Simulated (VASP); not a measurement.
# Si (Fd-3m) in VASP: single point with LDA

Aim: the single point of Si with LDA.

Everything below comes from runs of VASP 6.6.1. Logs are shortened: lines on timing, memory, paths and dates and some standing lists are left out, and cuts for length are marked.

### 1 The cell of the first run

It takes space group Fd-3m (No. 227, cubic). Conventional cell: a = 5.401 Å, b = 5.401 Å, c = 5.401 Å, α = 90.00°, β = 90.00°, γ = 90.00°. Within 3.1 Å of Si (site symmetry -43m) lie 4 Si at 2.34 Å.

### 2 Single point, LDA

The input, INCAR:

```
  PREC = Accurate
  ENCUT = 500
  EDIFF = 1E-6
  ISMEAR = 0
  SIGMA = 0.02
  LREAL = False
  LASPH = True
  NELM = 120
  ALGO = Normal
  ISIF = 2
  LWAVE = False
  LCHARG = False
  GGA = CA
  NBANDS = 11
  GGA_COMPAT = False
```

The input, KPOINTS:

```
Automatic mesh
0
Gamma
  12 12 12
```

The input, POSCAR:

```
Si
1.0
    0.0000000000      2.7007329052      2.7007329052
    2.7007329052      0.0000000000      2.7007329052
    2.7007329052      2.7007329052      0.0000000000
Si
2
Direct
    0.0000000000      0.0000000000      0.0000000000
    0.2500000000      0.2500000000      0.2500000000
```

Potentials or basis: VASP PAW LDA potentials, release 64 (Si).

Run with:

```console
$ cat potpaw_LDA.64/Si/POTCAR > POTCAR
$ mpirun -np 1 vasp_std > vasp.out
```

OUTCAR:

```text
PREC = Accurate
   ENCUT = 500
   EDIFF = 1E-6
   ISMEAR = 0
   LREAL = False
   LASPH = True
   NELM = 120
   ISIF = 2
   GGA = CA

 ion  position               nearest neighbor table
   1  0.000  0.000  0.000-   2 2.34   2 2.34   2 2.34   2 2.34
   2  0.250  0.250  0.250-   1 2.34   1 2.34   1 2.34   1 2.34

  LATTYP: Found a face centered cubic cell.
 ALAT       =     5.4014658104

  Lattice vectors:

 A1 = (   0.0000000000,   2.7007329052,   2.7007329052)
 A2 = (   2.7007329052,   0.0000000000,   2.7007329052)
 A3 = (   2.7007329052,   2.7007329052,   0.0000000000)

Analysis of symmetry for initial positions (statically):
=====================================================================
 Subroutine PRICEL returns:
 Original cell was already a primitive cell.

 Routine SETGRP: Setting up the symmetry group for a
 face centered cubic supercell.

 Subroutine GETGRP returns: Found 48 space group operations
 (whereof 24 operations were pure point group operations)
 out of a pool of 48 trial point group operations.

The static configuration has the point symmetry T_d .
 The point group associated with its full space group is O_h .

Analysis of symmetry for dynamics (positions and initial velocities):
=====================================================================
 Subroutine PRICEL returns:
 Original cell was already a primitive cell.

 Routine SETGRP: Setting up the symmetry group for a
 face centered cubic supercell.

 Subroutine GETGRP returns: Found 48 space group operations
 (whereof 24 operations were pure point group operations)
 out of a pool of 48 trial point group operations.

The dynamic configuration has the point symmetry T_d .
 The point group associated with its full space group is O_h .

 Subroutine INISYM returns: Found 48 space group operations
 (whereof 24 operations are pure point group operations),
 and found     1 'primitive' translations

----------------------------------------------------------------------------------------

                                     Primitive cell

  volume of cell :      39.3981

  direct lattice vectors                    reciprocal lattice vectors
     0.000000000  2.700732905  2.700732905    -0.185134931  0.185134931  0.185134931
     2.700732905  0.000000000  2.700732905     0.185134931 -0.185134931  0.185134931
     2.700732905  2.700732905  0.000000000     0.185134931  0.185134931 -0.185134931

  length of vectors
     3.819413103  3.819413103  3.819413103     0.320663107  0.320663107  0.320663107

  position of ions in fractional coordinates (direct lattice)
     0.000000000  0.000000000  0.000000000
     0.250000000  0.250000000  0.250000000

  ion indices of the primitive-cell ions
   primitive index   ion index
                 1           1
                 2           2

----------------------------------------------------------------------------------------

 KPOINTS: Automatic mesh

Automatic generation of k-mesh.
 Grid dimensions read from file:
 generate k-points for:   12   12   12

 Generating k-lattice:

  Cartesian coordinates                     Fractional coordinates (reciprocal lattice)
    -0.015427911  0.015427911  0.015427911     0.083333333  0.000000000  0.000000000
     0.015427911 -0.015427911  0.015427911     0.000000000  0.083333333  0.000000000
     0.015427911  0.015427911 -0.015427911     0.000000000  0.000000000  0.083333333

  Length of vectors
     0.026721926  0.026721926  0.026721926

  Shift w.r.t. Gamma in fractional coordinates (k-lattice)
     0.000000000  0.000000000  0.000000000

 Subroutine IBZKPT returns following result:
 ===========================================

 Found     72 irreducible k-points:

 Following reciprocal coordinates:
            Coordinates               Weight
  0.000000  0.000000  0.000000      1.000000
  0.083333  0.000000  0.000000      8.000000
  0.166667  0.000000  0.000000      8.000000
  0.250000  0.000000  0.000000      8.000000
  0.333333  0.000000  0.000000      8.000000
  0.416667  0.000000  0.000000      8.000000
[... 16 lines left out ...]
  0.500000  0.166667  0.000000     24.000000
 -0.416667  0.166667  0.000000     24.000000
 [... further k-points ...]
   k-points           NKPTS =     72   k-points in BZ     NKDIM =     72   number of bands    NBANDS=     11
   number of dos      NEDOS =    301   number of ions     NIONS =      2
   total plane-waves  NPLWV =  21952
   dimension x,y,z NGX =    28 NGY =   28 NGZ =   28
   dimension x,y,z NGXF=    56 NGYF=   56 NGZF=   56
   ions per type =               2
   NGX,Y,Z   is equivalent  to a cutoff of  12.19, 12.19, 12.19 a.u.
   NGXF,Y,Z  is equivalent  to a cutoff of  24.37, 24.37, 24.37 a.u.
 SYSTEM =  unknown system
   PREC   = accura    normal or accurate (medium, high low for compatibility)
   ISTART =      0    job   : 0-new  1-cont  2-samecut
   ICHARG =      2    charge: 1-file 2-atom 10-const
   ISPIN  =      1    spin polarized calculation?
   LNONCOLLINEAR =      F non collinear calculations
   LSORBIT =      F    spin-orbit coupling
   LASPH  =      T    aspherical Exc in radial PAW
   ENCUT  =  500.0 eV  36.75 Ry    6.06 a.u.   6.96  6.96  6.96*2*pi/ulx,y,z
   NELM   =    120;   NELMIN=  2; NELMDL= -5     # of ELM steps
   EDIFF  = 0.1E-05   stopping-criterion for ELM
   LREAL  =      F    real-space projection
   EDIFFG = 0.1E-04   stopping-criterion for IOM
   NSW    =      0    number of steps for IOM
   IBRION =     -1    ionic relax: 0-MD 1-quasi-New 2-CG
   NFREE  =      0    steps in history (QN), initial steepest desc. (CG)
   ISIF   =      2    stress and relaxation
   ISYM   =      2    0-nonsym 1-usesym 2-fastsym
   POTIM  = 0.5000    time-step for ionic-motion
   TEBEG  =    0.0;   TEEND  =   0.0 temperature during run
   PSTRESS=    0.0 pullay stress
   NELECT =       8.0000    total number of electrons
   NUPDOWN=      -1.0000    fix difference up-down
   EMIN   =  10.00;   EMAX   =-10.00  energy-range for DOS
   EFERMI =   0.00;   METHOD = LEGACY
   ISMEAR =     0;   SIGMA  =   0.02  broadening in eV -4-tet -1-fermi 0-gaus
   EFERMI_NEDOS =   21; number of points for ismear=-14 and -15
   IALGO  =     38    algorithm
   IMIX   =      4    mixing-type and parameters
     AMIX     =   0.40;   BMIX     =  1.00
     AMIX_MAG =   1.60;   BMIX_MAG =  1.00
  volume/ion in A,a.u.               =      19.70       132.94
  Fermi-wavevector in a.u.,A,eV,Ry     =   0.962232  1.818355 12.597508  0.925891
  Thomas-Fermi vector in A             =   2.091673
   LORBIT       =      0    0 simple, 1 ext, 2 COOP (PROOUT), +10 PAW based schemes
   GGA     = CA    functional components
   LHFCALC =     F    Hartree Fock is set to
   AEXX    =    0.0000 exact exchange contribution
   IVDW    =     0    specifies the selected vdW correction
   LEPSILON=     F    determine dielectric tensor
   LRPA    =     F    only Hartree local field effects (RPA)
 non-spin polarized calculation
 Gauss-broadening in eV      SIGMA  =   0.02
  energy-cutoff  :      500.00
  volume of cell :       39.40
 maximum number of plane-waves:      1018
   NGX = 13   NGY = 13   NGZ = 13

 number of electron       8.0000001 magnetization

 Free energy of the ion-electron system (eV)
  ---------------------------------------------------
  ext. energy  EPLUGINS =         0.00000000
  ---------------------------------------------------
  free energy    TOTEN  =       -11.91969764 eV

  energy without entropy =      -11.91969764  energy(sigma->0) =      -11.91969764

 E-fermi :   6.0960     XC(G=0):  -9.6668

 val. band max:        5.9359404840   @ k =   0.0000   0.0000   0.0000
 cond. band min:       6.3775089328   @ k =   0.4167   0.4167   0.0000
 fundamental gap:      0.4415684488
 Fermi energy:         6.0959740777

 k-point     1 :       0.0000    0.0000    0.0000
  band No.  band energies     occupation
      1      -6.1325      2.00000
      2       5.9359      2.00000
      3       5.9359      2.00000
      4       5.9359      2.00000
      5       8.4670      0.00000
      6       8.4670      0.00000
      7       8.4670      0.00000
      8       9.3313      0.00000
      9      13.6722      0.00000
     10      13.6722      0.00000
     11      13.6827      0.00000

 k-point     2 :       0.0833    0.0000    0.0000
  band No.  band energies     occupation
      1      -6.0402      2.00000
      2       5.0670      2.00000
      3       5.7893      2.00000
      4       5.7893      2.00000
      5       8.5134      0.00000
      6       8.6821      0.00000
      7       8.6821      0.00000
      8       9.9863      0.00000
      9      13.3857      0.00000
     10      13.3857      0.00000
     11      14.0819      0.00000

 k-point     3 :       0.1667    0.0000    0.0000
  band No.  band energies     occupation
      1      -5.7661      2.00000
      2       3.5279      2.00000
      3       5.4784      2.00000
      4       5.4784      2.00000
      5       8.2503      0.00000
      6       9.1221      0.00000
      7       9.1221      0.00000
      8      11.3952      0.00000
      9      12.9992      0.00000
     10      12.9992      0.00000
     11      14.8516      0.00000

 k-point     4 :       0.2500    0.0000    0.0000
  band No.  band energies     occupation
      1      -5.3207      2.00000
      2       1.9636      2.00000
      3       5.1666      2.00000
      4       5.1666      2.00000
      5       7.9209      0.00000
      6       9.4120      0.00000
      7       9.4120      0.00000
      8      12.8334      0.00000
      9      13.1058      0.00000
     10      13.1058      0.00000
     11      14.7672      0.00000
[... 239 lines left out ...]
 k-point    22 :       0.4167    0.1667    0.0000
  band No.  band energies     occupation
      1      -4.1945      2.00000
      2       0.2096      2.00000
      3       3.4597      2.00000
      4       4.0782      2.00000
      5       7.8592      0.00000
      6      10.1669      0.00000
      7      10.8038      0.00000
      8      10.9254      0.00000
      9      15.7212      0.00000
     10      16.1401      0.00000
     11      16.7694      0.00000

 k-point    23 :       0.5000    0.1667    0.0000
  band No.  band energies     occupation
      1      -3.5960      2.00000
      2      -0.7450      2.00000
      3       3.1092      2.00000
      4       4.1346      2.00000
      5       7.8916      0.00000
      6      10.0113      0.00000
      7      10.5231      0.00000
      8      12.3122      0.00000
      9      15.2565      0.00000
     10      16.4170      0.00000
     11      17.6818      0.00000

 k-point    24 :      -0.4167    0.1667    0.0000
  band No.  band energies     occupation
      1      -3.4773      2.00000
      2      -0.9098      2.00000
      3       2.8900      2.00000
      4       4.3229      2.00000
      5       8.0445      0.00000
      6       9.9555      0.00000
      7      10.2933      0.00000
      8      13.8706      0.00000
      9      14.4281      0.00000
     10      14.7106      0.00000
     11      17.0343      0.00000

 [... further k-points ...]
[... 5 lines left out ...]
  --------------------------------------------------------------------------------------
  -------------------------------------------------------------------------------------
  Total        0.0178120      0.0178120      0.0178120      0.0000000      0.0000000      0.0000000
  in kB        0.7243490      0.7243490      0.7243490      0.0000000      0.0000000      0.0000000
  external PRESSURE =       0.7243490 kB  Pullay stress =       0.0000000 kB

 VOLUME and BASIS-vectors are now :
 -----------------------------------------------------------------------------
  energy-cutoff  :      500.00
  volume of cell :       39.40
      direct lattice vectors                 reciprocal lattice vectors
     0.000000000  2.700732905  2.700732905    -0.185134931  0.185134931  0.185134931
     2.700732905  0.000000000  2.700732905     0.185134931 -0.185134931  0.185134931
     2.700732905  2.700732905  0.000000000     0.185134931  0.185134931 -0.185134931

 POSITION                                       TOTAL-FORCE (eV/Angst)
 -----------------------------------------------------------------------------------
      0.00000      0.00000      0.00000         0.000000     -0.000000     -0.000000
      1.35037      1.35037      1.35037        -0.000000      0.000000      0.000000
 -----------------------------------------------------------------------------------
    total drift:                                0.000000      0.000000     -0.000000

  FREE ENERGIE OF THE ION-ELECTRON SYSTEM (eV)
  ---------------------------------------------------
  free  energy   TOTEN  =       -11.9196976405 eV

  energy  without entropy=      -11.9196976405  energy(sigma->0) =      -11.91969764
```

Wall time 19 s (1 thread of Intel Xeon 8481C, shared host); peak memory 0.14 GiB.

Results:

| Item | Value |
| --- | --- |
| Free energy | -11.9197 eV |
| Pressure | 0.1 GPa |
| Band gap on the k mesh | 0.44 eV (least direct gap 2.53 eV) |
